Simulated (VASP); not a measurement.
YbRu:

```
CELL_PARAMETERS angstrom
0.00000 2.60859 2.60859
2.60859 0.00000 2.60859
2.60859 2.60859 0.00000
ATOMIC_POSITIONS crystal
Yb 0.50000 0.50000 0.50000
Ru 0.00000 0.00000 0.00000
```

The cell was built by a generator and needn't be a form met in nature.

The cell isn't the ideal one: species swapped into the YTe type (Fm-3m, No. 225).

| Item | Value |
| --- | --- |
| Program | VASP 6.6.1 |
| Task | relaxation of cell and atoms |
| Functional | PBE |
| Potentials or basis | VASP PAW PBE potentials, release 64 (Yb, Ru_pv) |
| Cutoff | 600 eV |
| k mesh | 6 × 6 × 6 |
| Occupations | gaussian, width 0.1 eV |
| Spin | no spin polarisation |

At the start: pressure 21.7 GPa; volume 17.75 Å³/atom.

Problem. Where does the relaxation end?

Solution. Over 3 steps the energy falls by 211.1 meV/atom and the volume is 21.57 Å³/atom (+21.5 %); space group Fm-3m (No. 225, to 0.05 Å).

The path:
```csv
step,energy change (eV),largest force (eV/Å),pressure (GPa),volume (Å³)
1,0.0000,0.0000,21.66,35.50
2,-0.2444,0.0000,-10.02,49.31
3,-0.4222,0.0000,-0.18,43.15
```

Final structure:
```
Yb Ru
1.0
     0.00000    2.78381    2.78381
     2.78381    0.00000    2.78381
     2.78381    2.78381    0.00000
Yb Ru
1 1
Direct
  0.50000 0.50000 0.50000
  0.00000 0.00000 0.00000
```

Caveat: the electronic state changed during the relaxation; the volume moved by over 15 % at a fixed basis, so the end points are rough; without U or exact exchange the f levels are misplaced, which can close gaps and shift moments and volumes.

The PBE cell relaxation behind this (2 atoms in its input) took 2 min on one MPI rank of Intel Xeon Platinum 8559C (Emerald Rapids). Launch command: `mpirun -np 1 vasp_std > vasp.out`. The host was shared with other jobs, which can slow a run.
